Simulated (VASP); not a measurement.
Computed with revPBE GGA, VASP's PBE PAW potentials (set 64) (plane waves; VASP).

The input files of a VASP run:

### POSCAR
```
CaO
1
    0.0000000000     2.4649662397     2.4649662397
    2.4649662397     0.0000000000     2.4649662397
    2.4649662397     2.4649662397     0.0000000000
Ca O
1 1
Direct
  0.0000000000   0.0000000000   0.0000000000
  0.5000000000   0.5000000000   0.5000000000
```

### INCAR
```
SYSTEM = CaO
PREC = Accurate
ENCUT = 520
EDIFF = 1E-7
NELM = 100
ALGO = Normal
LREAL = .FALSE.
LASPH = .TRUE.
ISMEAR = 0
SIGMA = 0.05
GGA = RE
LWAVE = .FALSE.
LCHARG = .FALSE.
ISIF = 2
```

File KPOINTS:
```
K-points
0
Gamma
 9 9 9
0 0 0
```

POTCAR, in this order: Ca_sv O (PBE.64 set). Program: vasp_std.

Output

### OUTCAR
```
 ion  position               nearest neighbor table
   1  0.000  0.000  0.000-   2 2.46   2 2.46   2 2.46   2 2.46   2 2.46   2 2.46
   2  0.500  0.500  0.500-   1 2.46   1 2.46   1 2.46   1 2.46   1 2.46   1 2.46
  LATTYP: Found a face centered cubic cell.
 ALAT       =     4.9299324794
 Subroutine PRICEL returns:
 Original cell was already a primitive cell.
 Subroutine GETGRP returns: Found 48 space group operations
The static configuration has the point symmetry O_h .
The dynamic configuration has the point symmetry O_h .
 Subroutine INISYM returns: Found 48 space group operations
 Subroutine IBZKPT returns following result:
 Found     35 irreducible k-points:

 Following reciprocal coordinates:
            Coordinates               Weight
  0.000000  0.000000  0.000000      1.000000
  0.111111  0.000000  0.000000      8.000000
  0.222222  0.000000  0.000000      8.000000
  0.333333  0.000000  0.000000      8.000000
  0.444444  0.000000  0.000000      8.000000
  0.111111  0.111111  0.000000      6.000000
  0.222222  0.111111  0.000000     24.000000
  0.333333  0.111111  0.000000     24.000000
  0.444444  0.111111  0.000000     24.000000
 -0.444444  0.111111  0.000000     24.000000
 -0.333333  0.111111  0.000000     24.000000
 -0.222222  0.111111  0.000000     24.000000
 -0.111111  0.111111  0.000000     12.000000
  0.222222  0.222222  0.000000      6.000000
  0.333333  0.222222  0.000000     24.000000
  0.444444  0.222222  0.000000     24.000000
 -0.444444  0.222222  0.000000     24.000000
 -0.333333  0.222222  0.000000     24.000000
 -0.222222  0.222222  0.000000     12.000000
  0.333333  0.333333  0.000000      6.000000
  0.444444  0.333333  0.000000     24.000000
 -0.444444  0.333333  0.000000     24.000000
 -0.333333  0.333333  0.000000     12.000000
  0.444444  0.444444  0.000000      6.000000
 -0.444444  0.444444  0.000000     12.000000
  0.333333  0.222222  0.111111     24.000000
  0.444444  0.222222  0.111111     48.000000
 -0.444444  0.222222  0.111111     48.000000
  0.444444  0.333333  0.111111     24.000000
 -0.444444  0.333333  0.111111     48.000000
 -0.333333  0.333333  0.111111     48.000000
 -0.222222  0.333333  0.111111     24.000000
 -0.444444  0.444444  0.111111     24.000000
 -0.333333  0.444444  0.111111     24.000000
 -0.333333  0.444444  0.222222     24.000000
   k-points           NKPTS =     35   k-points in BZ     NKDIM =     35   number of bands    NBANDS=     12
   number of dos      NEDOS =    301   number of ions     NIONS =      2
   total plane-waves  NPLWV =  21952
   dimension x,y,z NGX =    28 NGY =   28 NGZ =   28
   dimension x,y,z NGXF=    56 NGYF=   56 NGZF=   56
   ions per type =               1   1
   PREC   = accura    normal or accurate (medium, high low for compatibility)
   ISTART =      0    job   : 0-new  1-cont  2-samecut
   ICHARG =      2    charge: 1-file 2-atom 10-const
   ISPIN  =      1    spin polarized calculation?
   LNONCOLLINEAR =      F non collinear calculations
   LSORBIT =      F    spin-orbit coupling
   INIWAV =      1    electr: 0-lowe 1-rand  2-diag
   ENCUT  =  520.0 eV  38.22 Ry    6.18 a.u.   6.48  6.48  6.48*2*pi/ulx,y,z
   NELM   =    100;   NELMIN=  2; NELMDL= -5     # of ELM steps
   EDIFF  = 0.1E-06   stopping-criterion for ELM
   LREAL  =      F    real-space projection
   NLSPLINE    = F    spline interpolate recip. space projectors
   LMAXMIX     =    2 max onsite mixed and CHGCAR
   VOSKOWN=      0    Vosko Wilk Nusair interpolation
   EDIFFG = 0.1E-05   stopping-criterion for IOM
   NSW    =      0    number of steps for IOM
   NBLOCK =      1;   KBLOCK =      1    inner block; outer block
   IBRION =     -1    ionic relax: 0-MD 1-quasi-New 2-CG
...
```

**OSZICAR**
```
       N       E                     dE             d eps       ncg     rms          rms(c)
DAV:   1     0.130250937169E+03    0.13025E+03   -0.86551E+03   840   0.135E+03
DAV:   2    -0.695400108282E+01   -0.13720E+03   -0.12916E+03   984   0.329E+02
DAV:   3    -0.136363986498E+02   -0.66824E+01   -0.66217E+01  1064   0.752E+01
DAV:   4    -0.138693179595E+02   -0.23292E+00   -0.23273E+00  1272   0.130E+01
DAV:   5    -0.138722466562E+02   -0.29287E-02   -0.29286E-02  1044   0.146E+00    0.861E+00
DAV:   6    -0.121964256883E+02    0.16758E+01   -0.90251E+00   968   0.273E+01    0.380E+00
DAV:   7    -0.121622754328E+02    0.34150E-01   -0.77028E-01  1168   0.831E+00    0.180E+00
DAV:   8    -0.121783618534E+02   -0.16086E-01   -0.96623E-02   912   0.348E+00    0.489E-01
DAV:   9    -0.121765373244E+02    0.18245E-02   -0.33810E-02  1048   0.144E+00    0.153E-01
DAV:  10    -0.121773360477E+02   -0.79872E-03   -0.31687E-03   924   0.548E-01    0.279E-02
DAV:  11    -0.121774148567E+02   -0.78809E-04   -0.53432E-04  1180   0.185E-01    0.346E-02
DAV:  12    -0.121773982608E+02    0.16596E-04   -0.87284E-05   940   0.978E-02    0.653E-03
DAV:  13    -0.121773978639E+02    0.39689E-06   -0.59281E-06  1092   0.246E-02    0.126E-03
DAV:  14    -0.121773977587E+02    0.10524E-06   -0.56533E-07   944   0.813E-03    0.613E-04
DAV:  15    -0.121773978607E+02   -0.10207E-06   -0.93481E-08   676   0.348E-03    0.396E-04
DAV:  16    -0.121773978444E+02    0.16371E-07   -0.12783E-08   492   0.133E-03
   1 F= -.12177398E+02 E0= -.12177398E+02  d E =-.266745E-18
```

### OUTCAR
```
------------------------ aborting loop because EDIFF is reached ----------------------------------------
  FORCE on cell =-STRESS in cart. coord.  units (eV):
  Direction    XX          YY          ZZ          XY          YZ          ZX
  --------------------------------------------------------------------------------------
  Total       -0.4986763     -0.4986763     -0.4986763      0.0000000      0.0000000      0.0000000
  in kB      -26.6726630    -26.6726630    -26.6726630      0.0000000      0.0000000      0.0000000
  external PRESSURE =     -26.6726630 kB  Pullay stress =       0.0000000 kB
  volume of cell :       29.95
      direct lattice vectors                 reciprocal lattice vectors
     0.000000000  2.464966240  2.464966240    -0.202842535  0.202842535  0.202842535
     2.464966240  0.000000000  2.464966240     0.202842535 -0.202842535  0.202842535
     2.464966240  2.464966240  0.000000000     0.202842535  0.202842535 -0.202842535
  FREE ENERGIE OF THE ION-ELECTRON SYSTEM (eV)
  ---------------------------------------------------
  free  energy   TOTEN  =       -12.1773978444 eV

  energy  without entropy=      -12.1773978444  energy(sigma->0) =      -12.17739784
```
(Selected blocks of OUTCAR.)

The compound is CaO in the rock salt structure. This cell is one point of a volume scan, at 1.03 of the reference volume.
